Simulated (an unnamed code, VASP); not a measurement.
**Cu (Cu wire along [100], 16 atoms a period) in two plane-wave programs**

Wanted: the spread between two codes on one cell, functional and k mesh. Of the first pair: The structure shown is the start of the unnamed-code relaxation below; VASP solves that cell, so the two are compared at the walk's first step.

Program: the unnamed code. Level of theory: plane waves, with VASP 6.6.1 beside it; PBE. Results are calculated unless marked as measured.

## Step 1: The starting structure

The cell holds 16 atoms: 16 Cu. Its edges and angles: a = 12.245 Å, b = 12.245 Å, c = 3.630 Å, α = 90.0°, β = 90.0°, γ = 90.0°. Vacuum lies along a and b. The structure's axis is c.

## Step 2: unnamed code: relaxation, PBE

The unnamed code runs on its PAW soft_1 files.

The two programs are compared at the cell with which this relaxation starts, whose forces are those of its first step.

input.yaml reads:

```yaml
crystal:
  lattice:
    - [12.245, 0.0, 0.0]
    - [0.0, 12.245, 0.0]
    - [0.0, 0.0, 3.63]
  atoms:
    - { symbol: Cu, position: [0.277664353, 0.277664353, 0.0] }
    - { symbol: Cu, position: [0.277664353, 0.574111882, 0.0] }
    - { symbol: Cu, position: [0.425888118, 0.425888118, 0.0] }
    - { symbol: Cu, position: [0.425888118, 0.722335647, 0.0] }
    - { symbol: Cu, position: [0.574111882, 0.277664353, 0.0] }
    - { symbol: Cu, position: [0.574111882, 0.574111882, 0.0] }
    - { symbol: Cu, position: [0.722335647, 0.425888118, 0.0] }
    - { symbol: Cu, position: [0.722335647, 0.722335647, 0.0] }
    - { symbol: Cu, position: [0.277664353, 0.425888118, 0.5] }
    - { symbol: Cu, position: [0.277664353, 0.722335647, 0.5] }
    - { symbol: Cu, position: [0.425888118, 0.277664353, 0.5] }
    - { symbol: Cu, position: [0.425888118, 0.574111882, 0.5] }
    - { symbol: Cu, position: [0.574111882, 0.425888118, 0.5] }
    - { symbol: Cu, position: [0.574111882, 0.722335647, 0.5] }
    - { symbol: Cu, position: [0.722335647, 0.277664353, 0.5] }
    - { symbol: Cu, position: [0.722335647, 0.574111882, 0.5] }
kpoints:
  mp_grid: { grid: [1, 1, 23] }
scf:
  occupations: { method: fermi_dirac, width: 0.05 }
hamiltonian:
  xc: pbe
  pseudopotentials: { kind: paw, paw: { folder: soft_1 } }
relax:
  cell: { fix: [a, b, alpha, beta, gamma] }
  max_steps: 45
  f_tol: 0.03
```

Command:

```
$ dft run input.yaml --threads 4 --pin off --max-ram 16384MiB --backend cpu --events-out ev --progress --plain --runs-dir out
```

Numbers of over 12 decimals in the logs are rounded to 6 here.

The log of the run:

```text
Engine: dft, aarch64-unknown-linux-gnu
Pseudopotentials: kind: paw
Pseudopotential: Cu, paw, valence charge 19, recommended cutoff 420 eV (normal), soft_1/Cu.paw
Functional definition: PBE
  parameter kappa = 0.804
  parameter beta = 0.066725
  exchange = pbe_x(kappa = kappa, mu = beta*pi^2/3)
  correlation = pbe_c(beta = beta)
Crystal: 16 atoms, lattice volume = 544.282 Å³
Basis set: ecut = 420 eV, 10621 PW (Γ), exchange–correlation on 180×180×50 points (8 copies of the dense FFT grid, shifted against one another)
Bands: 183, of which v1, the nominal top of the filled ones, is band 152 counted from 1 (151 counted from 0)
Symmetry: 16 space group operations
Space group: P42/mcm (ITA 132), of the structure as read, at distance tolerance 8.2e-5 Å
k-points: 12 of 23
Non-local potential: Cu, projectors of the file, l = 0: 3, l = 1: 2, l = 2: 3, l = 3: 1
PAW form: soft (Blöchl's): semilocal exchange-correlation on the pseudo side does not see the compensation charge
PAW one-centre angular grid: Cu, 590 points (default); XC on 64 Gauss nodes
Initial density: superposition of atomic densities (neutral atoms: chi_scale 0, normalization atom)
Initial wavefunctions: pseudopotential atomic-orbital guess
Functional: x = pbe(κ = 0.804, μ = 0.219515), c = pbe(β = 0.066725)
SCF iter   1: F=—  HF=-106003.155000 eV  |F-HF|=—  |Δ(HF+E_count)|=         —  Δρ=1.27e-1  dr2=5.60e1  ethr=3.10e-3  ⟨swp⟩=6.2  Hψ=8516  notcnv=0  defer=57
preconditioner: auto → LDOS  [metal: Δε(μ)=0.083 eV  Ē_g=6.395 eV  σ=0.050 eV  W_gap=0.39  n_scr=142 (ndim 8)  ℏωp=21.1 eV  f_vac=0.547  D(μ)=7.85/eV (n_scr^D=28)  β→1.0]
SCF iter   2: F=—  HF=-106060.013873 eV  |F-HF|=—  |Δ(HF+E_count)|=    5.69e1  Δρ=2.55e-1  dr2=2.06e2  ethr=3.10e-3  ⟨swp⟩=4.0  Hψ=6640  notcnv=0  defer=241  recentre
SCF iter   3: F=—  HF=-105993.799356 eV  |F-HF|=—  |Δ(HF+E_count)|=    6.62e1  Δρ=3.55e-2  dr2=4.48e0  ethr=3.10e-3  ⟨swp⟩=4.0  Hψ=5978  notcnv=0  defer=244
SCF iter   4: F=—  HF=-105993.205039 eV  |F-HF|=—  |Δ(HF+E_count)|=   5.94e-1  Δρ=2.23e-2  dr2=1.65e0  ethr=1.47e-3  ⟨swp⟩=2.0  Hψ=3667  notcnv=0  defer=257
SCF iter   5: F=—  HF=-105992.926285 eV  |F-HF|=—  |Δ(HF+E_count)|=   2.79e-1  Δρ=3.50e-3  dr2=3.24e-2  ethr=5.43e-4  ⟨swp⟩=2.0  Hψ=3386  notcnv=0  defer=257
SCF iter   6: F=—  HF=-105992.943998 eV  |F-HF|=—  |Δ(HF+E_count)|=   1.77e-2  Δρ=1.83e-3  dr2=1.18e-2  ethr=1.07e-5  ⟨swp⟩=2.0  Hψ=3233  notcnv=0  defer=257
SCF iter   7: F=—  HF=-105992.946697 eV  |F-HF|=—  |Δ(HF+E_count)|=   2.70e-3  Δρ=9.26e-4  dr2=3.14e-3  ethr=3.87e-6  ⟨swp⟩=2.0  Hψ=3089  notcnv=0  defer=257
SCF iter   8: F=—  HF=-105992.946290 eV  |F-HF|=—  |Δ(HF+E_count)|=   4.07e-4  Δρ=2.12e-4  dr2=1.84e-4  ethr=1.03e-6  ⟨swp⟩=2.0  Hψ=2965  notcnv=0  defer=257
SCF iter   9: F=—  HF=-105992.946307 eV  |F-HF|=—  |Δ(HF+E_count)|=   1.76e-5  Δρ=6.70e-5  dr2=2.46e-5  ethr=6.07e-8  ⟨swp⟩=2.0  Hψ=2993  notcnv=0  defer=257
SCF iter  10: F=—  HF=-105992.946502 eV  |F-HF|=—  |Δ(HF+E_count)|=   1.95e-4  Δρ=1.39e-5  dr2=8.07e-7  ethr=8.09e-9  ⟨swp⟩=2.0  Hψ=3007  notcnv=0  defer=257
SCF iter  11: F=—  HF=-105992.946504 eV  |F-HF|=—  |Δ(HF+E_count)|=   1.26e-6  Δρ=1.49e-5  dr2=7.63e-7  ethr=2.65e-10  ⟨swp⟩=2.1  Hψ=3562  notcnv=0  defer=257
SCF iter  12: F=-105992.946504 eV  HF=-105992.946504 eV  |F-HF|=3.22e-8  |Δ(HF+E_count)|=   9.80e-8  Δρ=3.11e-6  dr2=6.79e-8  ethr=3.29e-11  ⟨swp⟩=3.0  Hψ=8091  notcnv=0
SCF 1 converged in 12 iterations: F = -105992.946504 eV  dr2 = 6.79e-8
  greatest PAW one-centre occupation: 1.000 electrons in one spin orbital (limit 2), on the Cu atom at site 14 (counted from 0), in its partial waves of l = 0
relax step   1: F+E_penalty+E_count = -105992.94650378 eV  Δ(F+E_penalty+E_count) = +0.000e0 eV  max|allowed force component| = 5.091e-1 eV/Å  Δτ_max = 0.0000 Å  P = -2.537 GPa  Ω = 544.282 Å³  fix = [a, b, alpha, beta, gamma]  reactions: a -2.062, b -2.062 GPa  (12 SCF iters, dr2 threshold 1.00e-7 eV, accepted)
[...]
relax step  13: F+E_penalty+E_count = -105995.01563491 eV  Δ(F+E_penalty+E_count) = -1.702e-4 eV  max|allowed force component| = 4.118e-4 eV/Å  Δτ_max = 0.0014 Å  P = -0.028 GPa  Ω = 377.861 Å³  energy of the carried Pulay correction = +1.164e-4 eV  fix = [a, b, alpha, beta, gamma]  reactions: a -0.042, b -0.042 GPa  (7 SCF iters, dr2 threshold 8.57e-9 eV, accepted)
[...]
relax step  14: F+E_penalty+E_count = -105995.01547289 eV  Δ(F+E_penalty+E_count) = +1.620e-4 eV  max|allowed force component| = 4.128e-4 eV/Å  Δτ_max = 0.0000 Å  P = -0.028 GPa  Ω = 377.861 Å³  fix = [a, b, alpha, beta, gamma]  reactions: a -0.042, b -0.042 GPa  stress off target by 5.05e-4 GPa on what of the cell is left free  SCF on the basis re-selected at this cell (its energy is not comparable with the rows above)  (7 SCF iters)
basis re-selected at this cell: Δ(F+E_penalty+E_count) = +1.620e-4 eV, ΔP = +0.001 GPa vs the last step (what re-selecting the basis moved, of the pressure what is left beyond the Pulay correction that the steps carried, after the strain that the cell walked since its last selection, with what the two solves' SCF thresholds leave and, on support functions, any second-order correction that the steps lacked; it is no m [...]
SCF converged after 7 iterations
Free energy (F): -105995.015473 eV
Harris-Foulkes:  -105995.015473 eV  (|F-HF|=5.82e-11)
Internal energy: -105994.952938 eV  (E = F + TS)
E sigma→0 (E₀):  -105994.984206 eV
Entropy (-TS):   -0.062535 eV (-3.908 meV/atom)
Fermi energy:    5.984499 eV
--- Per-component energies (eV) ---
  E_band       = -8956.515147
  E_kinetic    = 4185.867781
  E_local      = -193053.323962  (includes V_loc(G=0)·N_el)
  E_nonlocal   = 14287.282880
  E_hartree    = 89487.052972
  E_xc         = -1088.812531
  E_vxc        = -1404.402373  (∫ρ·V_xc dr)
  E_paw        = -29083.950939  (= ΣΔE_a)
  E_vpaw       = -11946.062237  (= ΣTr[D̂ρ^β])
  E_aug_tail   = 0.015637  (compensation charges beyond the density's cutoff)
  E_ewald      = 9270.915224
  E_smearing   = -0.062535  (= −TS)
  E_closure    = -0.000000  (closes the sum)
  Σ components = -105995.015473   (vs F -105995.015473, Δ=0.00e0)
--- Forces (eV/Å), atoms counted from 1 ---
  atom   1  Cu     0.00026971     0.00026971     0.00000000
  atom   2  Cu    -0.00008856     0.00041277    -0.00000000
  atom   3  Cu    -0.00009691    -0.00009691     0.00000000
  atom   4  Cu    -0.00041277     0.00008856    -0.00000000
  atom   5  Cu     0.00041277    -0.00008856     0.00000000
  atom   6  Cu     0.00009691     0.00009691    -0.00000000
  atom   7  Cu     0.00008856    -0.00041277     0.00000000
  atom   8  Cu    -0.00026971    -0.00026971    -0.00000000
  atom   9  Cu    -0.00008856    -0.00041277    -0.00000000
  atom  10  Cu     0.00026971    -0.00026971     0.00000000
  atom  11  Cu    -0.00041277    -0.00008856    -0.00000000
  atom  12  Cu    -0.00009691     0.00009691     0.00000000
  atom  13  Cu     0.00009691    -0.00009691    -0.00000000
  atom  14  Cu     0.00041277     0.00008856     0.00000000
  atom  15  Cu    -0.00026971     0.00026971    -0.00000000
  atom  16  Cu     0.00008856     0.00041277     0.00000000
  max |Σ_I F_I| component: 2.85e-19 eV/Å
--- Stress (GPa, compression-positive) ---
       -0.041909       0.000000       0.000000
        0.000000      -0.041909      -0.000000
        0.000000      -0.000000       0.000505
  P = ⅓ Tr σ = -0.0278 GPa (-0.278 kbar)
--- Relaxed structure (12 steps of the walk, 12 accepted, 2 SCFs on fresh bases) ---
  F+E_penalty+E_count = -105995.01547289 eV   max|allowed force component| = 4.128e-4 eV/Å   (the final SCF, on the basis selected at the relaxed cell)
  cell:  # Å, volume = 377.8611 Å³
    - [12.245, 0.0, 0.0]
    - [0.0, 12.245, 0.0]
    - [0.0, 0.0, 2.520081]
  atoms:
    - { symbol: Cu, position: [0.243732, 0.243732, 0.0] }
    - { symbol: Cu, position: [0.231108, 0.585552, 0.0] }
    - { symbol: Cu, position: [0.411266, 0.411266, 0.0] }
    - { symbol: Cu, position: [0.414448, 0.768892, 0.0] }
    - { symbol: Cu, position: [0.585552, 0.231108, 0.0] }
    - { symbol: Cu, position: [0.588734, 0.588734, 0.0] }
    - { symbol: Cu, position: [0.768892, 0.414448, 0.0] }
    - { symbol: Cu, position: [0.756268, 0.756268, 0.0] }
    - { symbol: Cu, position: [0.231108, 0.414448, 0.500000] }
    - { symbol: Cu, position: [0.243732, 0.756268, 0.500000] }
    - { symbol: Cu, position: [0.414448, 0.231108, 0.500000] }
    - { symbol: Cu, position: [0.411266, 0.588734, 0.500000] }
    - { symbol: Cu, position: [0.588734, 0.411266, 0.500000] }
    - { symbol: Cu, position: [0.585552, 0.768892, 0.500000] }
    - { symbol: Cu, position: [0.756268, 0.243732, 0.500000] }
    - { symbol: Cu, position: [0.768892, 0.585552, 0.500000] }
```

Elapsed: 5.8 min, on 4 threads of Arm Neoverse V2, shared host; peak memory 2.5 GiB.

Reading the cycles: dr2 is the Hartree energy of the density residual (eV), the measure of convergence; HF is the Harris–Foulkes estimate of the energy, which meets the free energy F at convergence.

(Continued in part 2 of 2.)

[Lines on the potential files, build, host, timing and source positions are cut from VASP's logs without a mark.]

[Logs are printed without paths, hosts, clocks, repeated set-up lines and the standing remarks that a program may print on its own settings, such as how far it seeks lower states.]

[Hosts, paths, dates, database ids (printed as entryN), source tags and the programs' standing remarks are cut or masked in the printed files.]

[VASP runs that did not converge can be left out without a line of their own.]
